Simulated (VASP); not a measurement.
# 1T-SnS2 monolayer and its bilayer, part 4 of 6

What are the lattice, gap and band positions of 1T-SnS2 monolayer, and what does a second sheet change?

VASP 6.6.1, plane waves and PAW; the level of theory is named at each step.

So far, gap on the k-mesh (eV): step 2 (relaxing the monolayer) 1.58; step 3 (a second relaxation) 1.58; step 8 (a rigid stacking) 1.52.

### Step 9. A rigid stacking

Level of this step: optB86b-vdW; plane waves and PAW (Sn, S) (VASP).

Input file INCAR:

```
SYSTEM = SnS2
PREC = Normal
ENCUT = 350
EDIFF = 1E-05
NELM = 120
ISMEAR = 0
SIGMA = 0.03
LREAL = .FALSE.
ALGO = Fast
GGA = MK
AGGAC = 0
LUSE_VDW = .TRUE.
PARAM1 = 0.1234
PARAM2 = 1
LASPH = .TRUE.
NBANDS = 22
LORBIT = 11
LWAVE = .FALSE.
LCHARG = .FALSE.
KPAR = 4
IDIPOL = 3
LDIPOL = .TRUE.
DIPOL = 0.5 0.5 0.5
```

Input file POSCAR:

```
SnS2
1.0
    3.6676826541      0.0000000000      0.0000000000
   -1.8338413270      3.1763063514      0.0000000000
    0.0000000000      0.0000000000     26.0507999584
Sn S
2 4
Direct
    0.0000000000      0.0000000000      0.3833932200
    0.3333333300      0.6666666700      0.6166067800
    0.3333333300      0.6666666700      0.3262855700
    0.6666666700      0.3333333300      0.4405008700
    0.6666666700      0.3333333300      0.5594991300
    0.0000000000      1.0000000000      0.6737144300
```

Input file KPOINTS:

```
Automatic mesh
0
Gamma
9 9 1
0 0 0
```

The projector-augmented-wave data sets are Sn and S (PBE family, release 64).

Command:

```bash
$ mpirun -np 4 vasp_std
```

What it wrote:

```text
[... set-up lines as in an earlier step ...]
 entering main loop
       N       E                     dE             d eps       ncg     rms          rms(c)
DAV:   1     0.210601527496E+03    0.21060E+03   -0.90490E+03   528   0.807E+02
DAV:   2     0.101755524506E+02   -0.20043E+03   -0.19309E+03   804   0.176E+02
DAV:   3    -0.156296089668E+02   -0.25805E+02   -0.25437E+02   650   0.724E+01
DAV:   4    -0.164842080974E+02   -0.85460E+00   -0.85051E+00   724   0.155E+01
[...]
RMM:  12    -0.154278215351E+02   -0.55965E-04   -0.20356E-04   668   0.686E-02    0.793E-03
RMM:  13    -0.154278532598E+02   -0.31725E-04   -0.32561E-05   501   0.285E-02    0.526E-03
RMM:  14    -0.154278579796E+02   -0.47198E-05   -0.72971E-06   433   0.145E-02
   1 F= -.15427858E+02 E0= -.15427858E+02  d E =-.751882E-20
```

Elapsed: 35 s, on 4 MPI ranks of Intel Xeon 6975P-C (Granite Rapids), shared host; peak memory 1.7 GiB; 2.2 min of CPU time.

From OUTCAR (step 9):

```text
  Total       -0.0223073     -0.0223073      1.9128654     -0.0000000      0.0000000     -0.0000000
  in kB       -0.1177669     -0.1177669     10.0985683     -0.0000000      0.0000000     -0.0000000
  external PRESSURE =       3.2876782 kB  Pullay stress =       0.0000000 kB

 POSITION                                       TOTAL-FORCE (eV/Angst)
 -----------------------------------------------------------------------------------
      0.00000      0.00000      9.98770         0.000000     -0.000000     -0.114042
     -0.00000      2.11754     16.06310        -0.000000      0.000000      0.114042
     -0.00000      2.11754      8.50000        -0.000000     -0.000000     -0.031638
      1.83384      1.05877     11.47540         0.000000     -0.000000     -0.312200
      1.83384      1.05877     14.57540        -0.000000      0.000000      0.312200
      0.00000      0.00000     17.55080         0.000000      0.000000      0.031638
 -----------------------------------------------------------------------------------
    total drift:                               -0.000010      0.000006     -0.000003

  FREE ENERGIE OF THE ION-ELECTRON SYSTEM (eV)
  ---------------------------------------------------
  free  energy   TOTEN  =       -15.4278579796 eV

  energy  without entropy=      -15.4278579796  energy(sigma->0) =      -15.42785798

[... 2 parts as in an earlier step ...]

[... 1 further part left out ...]
[key lines of the parts left out:]
E-fermi :  -1.9543
```

Energy at zero smearing: -15.42786 eV.

### Step 10. A rigid stacking

INCAR is that of step 9.

Input file POSCAR:

```
SnS2
1.0
    3.6676826541      0.0000000000      0.0000000000
   -1.8338413270      3.1763063514      0.0000000000
    0.0000000000      0.0000000000     26.0507999584
Sn S
2 4
Direct
    0.0000000000      0.0000000000      0.3833932200
    0.6666666700      0.3333333300      0.6166067800
    0.3333333300      0.6666666700      0.3262855700
    0.6666666700      0.3333333300      0.4405008700
    1.0000000000      0.0000000000      0.5594991300
    0.3333333300      0.6666666700      0.6737144300
```

KPOINTS is that of step 9.

Command:

```bash
$ mpirun -np 4 vasp_std
```

What it wrote:

```text
[... set-up lines as in an earlier step ...]
 entering main loop
       N       E                     dE             d eps       ncg     rms          rms(c)
DAV:   1     0.210685389622E+03    0.21069E+03   -0.90571E+03   528   0.807E+02
DAV:   2     0.103105695397E+02   -0.20037E+03   -0.19304E+03   794   0.175E+02
DAV:   3    -0.157848501602E+02   -0.26095E+02   -0.25731E+02   656   0.723E+01
DAV:   4    -0.166415593719E+02   -0.85671E+00   -0.85228E+00   700   0.156E+01
[...]
RMM:  13    -0.155921020814E+02   -0.21891E-04   -0.54741E-05   532   0.369E-02    0.667E-03
RMM:  14    -0.155921146571E+02   -0.12576E-04   -0.93370E-06   426   0.161E-02    0.121E-03
RMM:  15    -0.155921223822E+02   -0.77251E-05   -0.34129E-06   404   0.101E-02
   1 F= -.15592122E+02 E0= -.15592122E+02  d E =-.538790E-16
```

Run time: 37 s. Hardware: 4 MPI ranks; peak memory 1.7 GiB; 2.4 min of CPU time.

Parts of OUTCAR (step 10):

```text
  Total        0.1155580      0.1155580     -0.1173894      0.0000000      0.0000000      0.0000000
  in kB        0.6100638      0.6100638     -0.6197323      0.0000000      0.0000000      0.0000000
  external PRESSURE =       0.2001318 kB  Pullay stress =       0.0000000 kB

 POSITION                                       TOTAL-FORCE (eV/Angst)
 -----------------------------------------------------------------------------------
      0.00000      0.00000      9.98770         0.000000      0.000000     -0.003406
      1.83384      1.05877     16.06310         0.000000      0.000000      0.003406
     -0.00000      2.11754      8.50000         0.000000     -0.000000      0.007453
      1.83384      1.05877     11.47540        -0.000000      0.000000      0.015420
      0.00000      0.00000     14.57540         0.000000     -0.000000     -0.015420
     -0.00000      2.11754     17.55080        -0.000000      0.000000     -0.007453
 -----------------------------------------------------------------------------------
    total drift:                                0.000010     -0.000006      0.000003

  FREE ENERGIE OF THE ION-ELECTRON SYSTEM (eV)
  ---------------------------------------------------
  free  energy   TOTEN  =       -15.5921223822 eV

  energy  without entropy=      -15.5921223822  energy(sigma->0) =      -15.59212238

[... 2 parts as in an earlier step ...]

[... 1 further part left out ...]
[key lines of the parts left out:]
E-fermi :  -2.0925
```

Energy at zero smearing: -15.59212 eV.

### Step 11. A rigid stacking

INCAR is that of step 10.

Input file POSCAR:

```
SnS2
1.0
    3.6676826541      0.0000000000      0.0000000000
   -1.8338413270      3.1763063514      0.0000000000
    0.0000000000      0.0000000000     26.0507999584
Sn S
2 4
Direct
    0.0000000000      0.0000000000      0.3833932200
    0.0000000000      0.0000000000      0.6166067800
    0.3333333300      0.6666666700      0.3262855700
    0.6666666700      0.3333333300      0.4405008700
    0.6666666700      0.3333333300      0.5594991300
    0.3333333300      0.6666666700      0.6737144300
```

KPOINTS is that of step 10.

Command:

```bash
$ mpirun -np 4 vasp_std
```

What it wrote:

```text
[... set-up lines as in an earlier step ...]
 entering main loop
       N       E                     dE             d eps       ncg     rms          rms(c)
DAV:   1     0.211253113225E+03    0.21125E+03   -0.90548E+03   528   0.806E+02
DAV:   2     0.107949725324E+02   -0.20046E+03   -0.19245E+03   786   0.175E+02
DAV:   3    -0.155983241708E+02   -0.26393E+02   -0.25962E+02   648   0.728E+01
DAV:   4    -0.164756851404E+02   -0.87736E+00   -0.87456E+00   730   0.158E+01
[...]
RMM:  13    -0.154154027547E+02   -0.15762E-04   -0.29615E-05   491   0.278E-02    0.741E-03
RMM:  14    -0.154154177948E+02   -0.15040E-04   -0.88670E-06   419   0.149E-02    0.200E-03
RMM:  15    -0.154154228663E+02   -0.50714E-05   -0.26484E-06   380   0.884E-03
   1 F= -.15415423E+02 E0= -.15415423E+02  d E =-.340833E-20
```

The job ended after 37 s (4 MPI ranks; peak memory 1.7 GiB; 2.4 min of CPU time).

OUTCAR, selected parts (step 11):

```text
  Total       -0.0332766     -0.0332766      1.9676753     -0.0000000     -0.0000000     -0.0000000
  in kB       -0.1756769     -0.1756769     10.3879251     -0.0000000     -0.0000000     -0.0000000
  external PRESSURE =       3.3455237 kB  Pullay stress =       0.0000000 kB

 POSITION                                       TOTAL-FORCE (eV/Angst)
 -----------------------------------------------------------------------------------
      0.00000      0.00000      9.98770         0.000000     -0.000000     -0.101710
      0.00000      0.00000     16.06310         0.000000     -0.000000      0.101710
     -0.00000      2.11754      8.50000        -0.000000     -0.000000     -0.024715
      1.83384      1.05877     11.47540         0.000000     -0.000000     -0.371435
      1.83384      1.05877     14.57540         0.000000      0.000000      0.371435
     -0.00000      2.11754     17.55080        -0.000000      0.000000      0.024715
 -----------------------------------------------------------------------------------
    total drift:                               -0.000000      0.000000      0.000000

  FREE ENERGIE OF THE ION-ELECTRON SYSTEM (eV)
  ---------------------------------------------------
  free  energy   TOTEN  =       -15.4154228663 eV

  energy  without entropy=      -15.4154228663  energy(sigma->0) =      -15.41542287

[... 2 parts as in an earlier step ...]

[... 1 further part left out ...]
[key lines of the parts left out:]
E-fermi :  -1.9273
```

Energy at zero smearing: -15.41542 eV.

### Step 12. A rigid stacking

INCAR is that of step 11.

Input file POSCAR:

```
SnS2
1.0
    3.6676826541      0.0000000000      0.0000000000
   -1.8338413270      3.1763063514      0.0000000000
    0.0000000000      0.0000000000     26.0507999584
Sn S
2 4
Direct
    0.0000000000      0.0000000000      0.3833932200
    0.3333333300      0.6666666700      0.6166067800
    0.3333333300      0.6666666700      0.3262855700
    0.6666666700      0.3333333300      0.4405008700
    0.0000000000      1.0000000000      0.5594991300
    0.6666666700      0.3333333300      0.6737144300
```

KPOINTS is that of step 11.

Command:

```bash
$ mpirun -np 4 vasp_std
```

What it wrote:

```text
[... set-up lines as in an earlier step ...]
 entering main loop
       N       E                     dE             d eps       ncg     rms          rms(c)
DAV:   1     0.209926074120E+03    0.20993E+03   -0.90504E+03   528   0.807E+02
DAV:   2     0.104983241934E+02   -0.19943E+03   -0.19216E+03   786   0.175E+02
DAV:   3    -0.158084687481E+02   -0.26307E+02   -0.25968E+02   644   0.725E+01
DAV:   4    -0.166416201824E+02   -0.83315E+00   -0.82960E+00   690   0.155E+01
[...]
RMM:  13    -0.156014911731E+02   -0.23485E-04   -0.74963E-05   583   0.451E-02    0.525E-03
RMM:  14    -0.156015012285E+02   -0.10055E-04   -0.12682E-05   429   0.190E-02    0.193E-03
RMM:  15    -0.156015092225E+02   -0.79940E-05   -0.43901E-06   408   0.118E-02
   1 F= -.15601509E+02 E0= -.15601509E+02  d E =-.601992E-13
```

Run time: 37 s. Hardware: 4 MPI ranks; peak memory 1.7 GiB.

From OUTCAR (step 12):

```text
  Total        0.1139423      0.1139423     -0.1497984      0.0000000      0.0000000     -0.0000000
  in kB        0.6015343      0.6015343     -0.7908292      0.0000000      0.0000000     -0.0000000
  external PRESSURE =       0.1374131 kB  Pullay stress =       0.0000000 kB

 POSITION                                       TOTAL-FORCE (eV/Angst)
 -----------------------------------------------------------------------------------
      0.00000      0.00000      9.98770         0.000000      0.000000     -0.010899
     -0.00000      2.11754     16.06310         0.000000      0.000000      0.001415
     -0.00000      2.11754      8.50000        -0.000000      0.000000      0.006079
      1.83384      1.05877     11.47540         0.000000     -0.000000      0.048182
      0.00000      0.00000     14.57540         0.000000     -0.000000     -0.048668
      1.83384      1.05877     17.55080         0.000000      0.000000      0.003892
 -----------------------------------------------------------------------------------
    total drift:                               -0.000011      0.000005     -0.000001

  FREE ENERGIE OF THE ION-ELECTRON SYSTEM (eV)
  ---------------------------------------------------
  free  energy   TOTEN  =       -15.6015092225 eV

  energy  without entropy=      -15.6015092225  energy(sigma->0) =      -15.60150922

[... 2 parts as in an earlier step ...]

[... 1 further part left out ...]
[key lines of the parts left out:]
E-fermi :  -2.1139
```

Energy at zero smearing: -15.60151 eV.

(Part 4 of 6 ends here.)

[Lines on the potential files, build, host, timing and source positions are cut from VASP's logs without a mark.]

[Logs are printed without paths, hosts, clocks, repeated set-up lines and the standing remarks that a program may print on its own settings, such as how far it seeks lower states.]

[Hosts, paths, dates, database ids (printed as entryN), source tags and the programs' standing remarks are cut or masked in the printed files.]

[Runs that stopped without an error message from VASP are left out.]

[In band tables of VASP the shares of atoms and orbitals are scaled to a sum of 1 inside the atoms' spheres.]
